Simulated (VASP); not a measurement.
# Ag in VASP: single point with PBE+D3(BJ)

Aim: the single point of Ag with PBE+D3(BJ).

All numbers are computed with VASP 6.6.1; they aren't measurements. Logs are shortened: lines on timing, memory, paths and dates and some standing lists are left out, and cuts for length are marked.

### 1 The cell of the first run

The cell holds a slab with vacuum, 16 atoms: a = 5.784 Å, b = 5.784 Å, c = 24.817 Å, α = 90.00°, β = 90.00°, γ = 90.00°.

### 2 Single point, PBE+D3(BJ)

Input file INCAR:

```
PREC = Accurate ; ENCUT = 520
EDIFF = 1E-7 ; ISMEAR = -1
SIGMA = 0.1 ; LREAL = Auto
LASPH = True ; NELM = 100
ALGO = Normal ; ISIF = 2
LWAVE = False ; LCHARG = False
LDIPOL = True ; IDIPOL = 3
DIPOL = 0.5 0.5 0.487 ; GGA = PE
IVDW = 12 ; NBANDS = 102
```

Input file KPOINTS:

```
regular mesh
0
Gamma
  5 5 1
```

Input file POSCAR:

```
Ag
1.0
    5.7841334702      0.0000000000      0.0000000000
    0.0000000000      5.7841334702      0.0000000000
    0.0000000000      0.0000000000     24.8171352783
Ag
16
Direct
    0.2500000000      0.2500000000      0.3626526551
    0.0000000000      0.0000000000      0.4450553972
    0.2500000000      0.2500000000      0.5272358903
   -0.0074725828     -0.0074725828      0.6113824377
    0.2500000000      0.7500000000      0.3626526551
    0.0000000000      0.5000000000      0.4450553972
    0.2500000000      0.7500000000      0.5269952208
   -0.0074725828      0.5074725828      0.6113824377
    0.7500000000      0.2500000000      0.3626526551
    0.5000000000      0.0000000000      0.4450553972
    0.7500000000      0.2500000000      0.5269952208
    0.5074725828     -0.0074725828      0.6113824377
    0.7500000000      0.7500000000      0.3626526551
    0.5000000000      0.5000000000      0.4450553972
    0.7500000000      0.7500000000      0.5287644996
    0.5074725828      0.5074725828      0.6113824377
```

Potentials or basis: VASP PAW PBE potentials, release 64 (Ag).

Command:

```sh
cat potpaw_PBE.64/Ag/POTCAR > POTCAR
mpirun -np 1 vasp_std > vasp.out
```

OUTCAR:

```text
PREC = Accurate
   ENCUT = 520
   EDIFF = 1E-7
   ISMEAR = -1
   LREAL = Auto
   LASPH = True
   NELM = 100
   ISIF = 2
   GGA = PE
   IVDW = 12
 IVDW          = 12

 ion  position               nearest neighbor table
   1  0.250  0.250  0.363-   2 2.89   6 2.89  10 2.89  14 2.89   5 2.89   9 2.89   5 2.89   9 2.89

   2  0.000  0.000  0.445-   7 2.88  11 2.88   3 2.89   1 2.89   9 2.89   5 2.89  13 2.89   6 2.89
                            10 2.89   6 2.89  10 2.89  15 2.92
   3  0.250  0.250  0.527-   2 2.89   6 2.89  10 2.89  14 2.89  11 2.89   7 2.89   7 2.89  11 2.89
                             4 2.97  16 2.97   8 2.97  12 2.97
   4  0.993  0.993  0.611-   8 2.81  12 2.81  15 2.85   7 2.93  11 2.93   3 2.97  12 2.98   8 2.98
[... 19 lines left out ...]
  14  0.500  0.500  0.445-   7 2.88  11 2.88   3 2.89   1 2.89   9 2.89   5 2.89  13 2.89   6 2.89
                            10 2.89  10 2.89   6 2.89  15 2.92
  15  0.750  0.750  0.529-   4 2.85   8 2.85  12 2.85  16 2.85   7 2.89  11 2.89  11 2.89   7 2.89
                            14 2.92  10 2.92   2 2.92   6 2.92
  16  0.507  0.507  0.611-   8 2.81  12 2.81  15 2.85   7 2.93  11 2.93   3 2.97  12 2.98   8 2.98

  LATTYP: Found a simple tetragonal cell.
 ALAT       =     5.7841334702
 C/A-ratio  =     4.2905537028

  Lattice vectors:

 A1 = (   5.7841334702,   0.0000000000,   0.0000000000)
 A2 = (   0.0000000000,   5.7841334702,   0.0000000000)
 A3 = (   0.0000000000,   0.0000000000,  24.8171352783)

Analysis of symmetry for initial positions (statically):
=====================================================================
 Subroutine PRICEL returns:
 Original cell was already a primitive cell.

 Routine SETGRP: Setting up the symmetry group for a
 simple tetragonal supercell.

 Subroutine GETGRP returns: Found  8 space group operations
 (whereof  2 operations were pure point group operations)
 out of a pool of 16 trial point group operations.

The static configuration has the point symmetry C_1h.
 The point group associated with its full space group is C_4v.

Analysis of symmetry for dynamics (positions and initial velocities):
=====================================================================
 Subroutine PRICEL returns:
 Original cell was already a primitive cell.

 Routine SETGRP: Setting up the symmetry group for a
 simple tetragonal supercell.

 Subroutine GETGRP returns: Found  8 space group operations
 (whereof  2 operations were pure point group operations)
 out of a pool of 16 trial point group operations.

The dynamic configuration has the point symmetry C_1h.
 The point group associated with its full space group is C_4v.

 Subroutine INISYM returns: Found  8 space group operations
 (whereof  2 operations are pure point group operations),
 and found     1 'primitive' translations

[... 124 lines left out ...]
  volume/ion in A,a.u.               =      51.89       350.19
  Fermi-wavevector in a.u.,A,eV,Ry     =   0.976119  1.844598 12.963756  0.952809
  Thomas-Fermi vector in A             =   2.106713
   LORBIT       =      0    0 simple, 1 ext, 2 COOP (PROOUT), +10 PAW based schemes
   GGA     = PE    functional components
   LHFCALC =     F    Hartree Fock is set to
   AEXX    =    0.0000 exact exchange contribution
   IVDW    =    12    specifies the selected vdW correction
   LEPSILON=     F    determine dielectric tensor
   LRPA    =     F    only Hartree local field effects (RPA)
 non-spin polarized calculation
  energy-cutoff  :      520.00
  volume of cell :      830.29
 maximum number of plane-waves:     22371
 NGX is ok and might be reduce to    48
   NGX = 21   NGY = 21   NGZ = 93

 dipolmoment           0.000000      0.000000     -0.012084 electrons x Angstroem

 number of electron     175.9999975 magnetization

 dipolmoment           0.000000      0.000000      0.001664 electrons x Angstroem

 Free energy of the ion-electron system (eV)
  ---------------------------------------------------
  ext. energy  EPLUGINS =         0.00000000
  ---------------------------------------------------
  free energy    TOTEN  =       -40.03224547 eV

  energy without entropy =      -39.90330589  energy(sigma->0) =      -39.96777568

 E-fermi :   0.0019     XC(G=0):  -4.7479

 val. band max:       -0.2388911841   @ k =   0.2000   0.0000   0.0000
 cond. band min:       0.0096560570   @ k =   0.2000   0.0000   0.0000
 fundamental gap:      0.2485472411
 Fermi energy:         0.0019133860

 k-point     1 :       0.0000    0.0000    0.0000
  band No.  band energies     occupation
      1      -7.2706      2.00000
      2      -6.2958      2.00000
      3      -6.2057      2.00000
      4      -6.1798      2.00000
      5      -6.1621      2.00000
      6      -6.1448      2.00000
[... 607 lines left out ...]
     99       4.7130      0.00000
    100       5.2234      0.00000
 [bands above 100 left out]

------------------------ aborting loop because EDIFF is reached ----------------------------------------

 vacuum level on the upper side and lower side of the slab       (xc-potential included)        -0.054        -0.062

 Edisp (eV)   -6.77114

 E8    (eV) :    -3.0795

  FORCE on cell =-STRESS in cart. coord.  units (eV):
  Direction    XX          YY          ZZ          XY          YZ          ZX
  --------------------------------------------------------------------------------------
  -------------------------------------------------------------------------------------
  Total      -6.38038    -6.38038    -1.82287     0.00000    -0.00000     0.00000
  in kB     -12.31200   -12.31200    -3.51753     0.00000    -0.00000     0.00000
  external pressure =       -9.38 kB  Pullay stress =        0.00 kB

 VOLUME and BASIS-vectors are now :
 -----------------------------------------------------------------------------
  energy-cutoff  :      520.00
  volume of cell :      830.29
      direct lattice vectors                 reciprocal lattice vectors
     5.784133470  0.000000000  0.000000000     0.172886744  0.000000000  0.000000000
     0.000000000  5.784133470  0.000000000     0.000000000  0.172886744  0.000000000
     0.000000000  0.000000000 24.817135278     0.000000000  0.000000000  0.040294739

 POSITION                                       TOTAL-FORCE (eV/Angst)
 -----------------------------------------------------------------------------------
      1.44603      1.44603      9.00000         0.000000      0.000000      0.056495
      0.00000      0.00000     11.04500        -0.023566     -0.023566     -0.051948
      1.44603      1.44603     13.08448        -0.000000      0.000000      0.338737
      5.74091      5.74091     15.17276         0.303490      0.303490     -0.140496
      1.44603      4.33810      9.00000        -0.000000      0.000000      0.060974
      0.00000      2.89207     11.04500        -0.023566      0.023566     -0.051948
[... 8 lines left out ...]
      4.33810      4.33810     13.12242         0.000000      0.000000     -0.215391
      2.93529      2.93529     15.17276        -0.303490     -0.303490     -0.140496
 -----------------------------------------------------------------------------------
    total drift:                                0.000000      0.000000     -0.005207

  FREE ENERGIE OF THE ION-ELECTRON SYSTEM (eV)
  ---------------------------------------------------
  free  energy   TOTEN  =       -46.8033864008 eV

  energy  without entropy=      -46.6744468205  energy(sigma->0) =      -46.73891661

 vacuum level on the upper side and lower side of the slab         4.152         4.144
```

Wall time 30 min (1 thread of AMD EPYC 7R43 (Zen 3), shared host); peak memory 0.92 GiB.

Results:

```yaml
Free_energy: -46.8034 eV
Largest_force: 0.452 eV/Å
Band_gap_on_the_k_mesh: zero (bands 88 and 89 overlap by 1.06 eV)
Dispersion_energy_per_atom: -0.423 eV
```

Forces in eV/Å, atoms in the order of the input:
```
Ag   0.000  0.000  0.056
Ag  -0.024 -0.024 -0.052
Ag   0.000  0.000  0.339
Ag   0.303  0.303 -0.140
Ag   0.000  0.000  0.061
Ag  -0.024  0.024 -0.052
Ag   0.000  0.000  0.204
Ag   0.303 -0.303 -0.140
Ag   0.000  0.000  0.061
Ag   0.024 -0.024 -0.052
Ag   0.000  0.000  0.204
Ag  -0.303  0.303 -0.140
Ag   0.000  0.000  0.060
Ag   0.024  0.024 -0.052
Ag   0.000  0.000 -0.215
Ag  -0.303 -0.303 -0.140
```

The gap in the log of VASP goes by the Fermi energy; the results here count the filled bands.